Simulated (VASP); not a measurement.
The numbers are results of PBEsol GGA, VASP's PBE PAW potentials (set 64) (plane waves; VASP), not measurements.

A VASP calculation is set up with these files.

File KPOINTS:
```
Automatic mesh
0
Gamma
5 5 5
0 0 0
```

### POSCAR
```
SrBi3
1
    5.0496940000     0.0000000000     0.0000000000
    0.0000000000     5.0496940000     0.0000000000
    0.0000000000     0.0000000000     5.0496940000
Sr Bi
1 3
Direct
  0.0000000000   0.0000000000   0.0000000000
  0.5000000000   0.5000000000   0.0000000000
  0.0000000000   0.5000000000   0.5000000000
  0.5000000000   0.0000000000   0.5000000000
```

**INCAR**
```
SYSTEM = SrBi3
PREC = Accurate; ENCUT = 300; LREAL = F
LASPH = T
EDIFF = 1E-6; NELM = 100; ALGO = Normal
LMAXMIX = 4
ISMEAR = 0; SIGMA = 0.1
GGA = PS
ISIF = 2
LWAVE = F; LCHARG = F
```

POTCAR, in this order: Sr_sv Bi_d (PBE.64 set). Program: vasp_std.

The run wrote:

### OUTCAR
```
 ion  position               nearest neighbor table
   1  0.000  0.000  0.000-   2 3.57   3 3.57   4 3.57   3 3.57   4 3.57   2 3.57   3 3.57   3 3.57
                             2 3.57   4 3.57   4 3.57   2 3.57
   2  0.500  0.500  0.000-   1 3.57   3 3.57   4 3.57   3 3.57   4 3.57   1 3.57   4 3.57   4 3.57
                             1 3.57   3 3.57   3 3.57   1 3.57
   3  0.000  0.500  0.500-   1 3.57   2 3.57   4 3.57   1 3.57   2 3.57   1 3.57   4 3.57   1 3.57
                             2 3.57   4 3.57   2 3.57   4 3.57
   4  0.500  0.000  0.500-   1 3.57   2 3.57   3 3.57   1 3.57   2 3.57   2 3.57   3 3.57   2 3.57
                             1 3.57   3 3.57   1 3.57   3 3.57
  LATTYP: Found a simple cubic cell.
 ALAT       =     5.0496940000
 Subroutine PRICEL returns:
 Original cell was already a primitive cell.
 Subroutine GETGRP returns: Found 48 space group operations
The static configuration has the point symmetry O_h .
The dynamic configuration has the point symmetry O_h .
 Subroutine INISYM returns: Found 48 space group operations
 Subroutine IBZKPT returns following result:
 Found     10 irreducible k-points:

 Following reciprocal coordinates:
            Coordinates               Weight
  0.000000  0.000000  0.000000      1.000000
  0.200000  0.000000  0.000000      6.000000
  0.400000  0.000000  0.000000      6.000000
  0.200000  0.200000  0.000000     12.000000
  0.400000  0.200000  0.000000     24.000000
  0.400000  0.400000  0.000000     12.000000
  0.200000  0.200000  0.200000      8.000000
  0.400000  0.200000  0.200000     24.000000
  0.400000  0.400000  0.200000     24.000000
  0.400000  0.400000  0.400000      8.000000
   k-points           NKPTS =     10   k-points in BZ     NKDIM =     10   number of bands    NBANDS=     33
   number of dos      NEDOS =    301   number of ions     NIONS =      4
   total plane-waves  NPLWV =  27000
   dimension x,y,z NGX =    30 NGY =   30 NGZ =   30
   dimension x,y,z NGXF=    60 NGYF=   60 NGZF=   60
   ions per type =               1   3
   PREC   = accura    normal or accurate (medium, high low for compatibility)
   ISTART =      0    job   : 0-new  1-cont  2-samecut
   ICHARG =      2    charge: 1-file 2-atom 10-const
   ISPIN  =      1    spin polarized calculation?
   LNONCOLLINEAR =      F non collinear calculations
   LSORBIT =      F    spin-orbit coupling
   INIWAV =      1    electr: 0-lowe 1-rand  2-diag
   ENCUT  =  300.0 eV  22.05 Ry    4.70 a.u.   7.13  7.13  7.13*2*pi/ulx,y,z
   NELM   =    100;   NELMIN=  2; NELMDL= -5     # of ELM steps
   EDIFF  = 0.1E-05   stopping-criterion for ELM
   LREAL  =      F    real-space projection
   NLSPLINE    = F    spline interpolate recip. space projectors
   LMAXMIX     =    4 max onsite mixed and CHGCAR
   VOSKOWN=      0    Vosko Wilk Nusair interpolation
   EDIFFG = 0.1E-04   stopping-criterion for IOM
   NSW    =      0    number of steps for IOM
   NBLOCK =      1;   KBLOCK =      1    inner block; outer block
   IBRION =     -1    ionic relax: 0-MD 1-quasi-New 2-CG
   NFREE  =      0    steps in history (QN), initial steepest desc. (CG)
   ISIF   =      2    stress and relaxation
   ISYM   =      2    0-nonsym 1-usesym 2-fastsym
   TEIN   =    0.0    initial temperature
   TEBEG  =    0.0;   TEEND  =   0.0 temperature during run
   SMASS  =  -3.00    Nose mass-parameter (am)
   PSTRESS=    0.0 pullay stress
   NELECT =      55.0000    total number of electrons
   EFERMI =   0.00;   METHOD = LEGACY
   ISMEAR =     0;   SIGMA  =   0.10  broadening in eV -4-tet -1-fermi 0-gaus
   IALGO  =     38    algorithm
   LDIAG  =      T    sub-space diagonalisation (order eigenvalues)
   IMIX   =      4    mixing-type and parameters
     AMIX     =   0.40;   BMIX     =  1.00
     AMIX_MAG =   1.60;   BMIX_MAG =  1.00
     AMIN     =   0.10
   GGA     = PS    functional components
   VOSKOWN =     0    Vosko Wilk Nusair interpolation
   LHFCALC =     F    Hartree Fock is set to
...
```

File OSZICAR:
```
       N       E                     dE             d eps       ncg     rms          rms(c)
DAV:   1     0.509108515833E+03    0.50911E+03   -0.21249E+04   660   0.134E+03
DAV:   2     0.289323793450E+02   -0.48018E+03   -0.47380E+03   702   0.423E+02
DAV:   3    -0.149243004053E+02   -0.43857E+02   -0.43529E+02   782   0.154E+02
DAV:   4    -0.167402898634E+02   -0.18160E+01   -0.18115E+01  1046   0.304E+01
DAV:   5    -0.167859862522E+02   -0.45696E-01   -0.45654E-01   974   0.364E+00    0.170E+01
DAV:   6    -0.167191741373E+02    0.66812E-01   -0.14549E-01   807   0.293E+00    0.898E+00
DAV:   7    -0.167075493442E+02    0.11625E-01   -0.98981E-02   813   0.231E+00    0.674E-01
DAV:   8    -0.167059481605E+02    0.16012E-02   -0.19140E-02   975   0.102E+00    0.143E-01
DAV:   9    -0.167060656770E+02   -0.11752E-03   -0.90075E-04   950   0.152E-01    0.862E-02
DAV:  10    -0.167060720588E+02   -0.63818E-05   -0.60713E-05   959   0.446E-02    0.342E-02
DAV:  11    -0.167060828843E+02   -0.10826E-04   -0.11888E-05   767   0.307E-02    0.499E-03
DAV:  12    -0.167060829204E+02   -0.36035E-07   -0.13027E-06   607   0.951E-03
   1 F= -.16706083E+02 E0= -.16697729E+02  d E =-.167086E-01
```

**OUTCAR**
```
------------------------ aborting loop because EDIFF is reached ----------------------------------------
  FORCE on cell =-STRESS in cart. coord.  units (eV):
  Direction    XX          YY          ZZ          XY          YZ          ZX
  --------------------------------------------------------------------------------------
  Total       -1.7024730     -1.7024730     -1.7024730     -0.0000000     -0.0000000      0.0000000
  in kB      -21.1833979    -21.1833979    -21.1833979     -0.0000000     -0.0000000      0.0000000
  external PRESSURE =     -21.1833979 kB  Pullay stress =       0.0000000 kB
  volume of cell :      128.76
      direct lattice vectors                 reciprocal lattice vectors
     5.049694000  0.000000000  0.000000000     0.198031802  0.000000000  0.000000000
     0.000000000  5.049694000  0.000000000     0.000000000  0.198031802  0.000000000
     0.000000000  0.000000000  5.049694000     0.000000000  0.000000000  0.198031802
  FREE ENERGIE OF THE ION-ELECTRON SYSTEM (eV)
  ---------------------------------------------------
  free  energy   TOTEN  =       -16.7060829204 eV

  energy  without entropy=      -16.6893743220  energy(sigma->0) =      -16.69772862
```
(Selected blocks of OUTCAR.)

At this cut-off the stress carries a Pulay error, which pulls relaxed volumes low.

The structure comes from a computed database's SrBi3 entry (Pm-3m); how it stands against other phases isn't given here. The cell was not relaxed at this level. The electron count is odd and the run is not spin-polarised, which forces a metal.
